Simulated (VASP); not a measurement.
Molecule: CF4, in a box.

```
CELL_PARAMETERS angstrom
12.54301 0.00000 0.00000
0.00000 13.04301 0.00000
0.00000 0.00000 13.54301
ATOMIC_POSITIONS crystal
C 0.50000 0.50383 0.50000
F 0.41086 0.46978 0.45567
F 0.48034 0.52030 0.59630
F 0.57752 0.43330 0.49064
F 0.53129 0.59195 0.45739
```

Base run:

```yaml
Program: VASP 6.6.1
Functional: RPBE
Dispersion: D3(BJ)
Potentials_or_basis: VASP PAW PBE potentials, release 64 (C, F)
Cutoff: 400 eV
k_mesh: 1 × 1 × 1
Occupations: gaussian, width 0.01 eV
Spin: no spin polarisation
```

Its results: gap between the frontier levels 9.77 eV; largest force 0.329 eV/Å.

Problem. After a change of settings the same cell gave: gap between the frontier levels 11.97 eV; largest force 1.047 eV/Å. Which change was it?
A. functional from RPBE to PBEsol; dispersion from D3(BJ) to none
B. dispersion from D3(BJ) to none
C. functional from RPBE to rev-vdW-DF2; dispersion from D3(BJ) to none
D. functional from RPBE to HSE06; further incar settings from ALGO = Fast; EDIFF = 1e-06; ISYM = 0 to ALGO = Damped; EDIFF = 1e-06; ISYM = 0

Solution. D.

Caveats: the PAW data sets were made with another functional, which shifts forces and pressure a little.

Runs at the PBE level aren't shown here.

Run times: 6 timed runs behind this (inputs of 5 atoms) took 19 s to 5.6 min of wall time each (median 37 s), on 4 MPI ranks of Intel Xeon 6975P-C (Granite Rapids). Of these: PBEsol single point, 19 s; RPBE single point, 23 s; HSE06+D3(BJ) single point, 51 s; rev-vdW-DF2 single point, 4.9 min. The times give a sense of scale, and aren't a controlled comparison. The hosts were shared with other jobs.
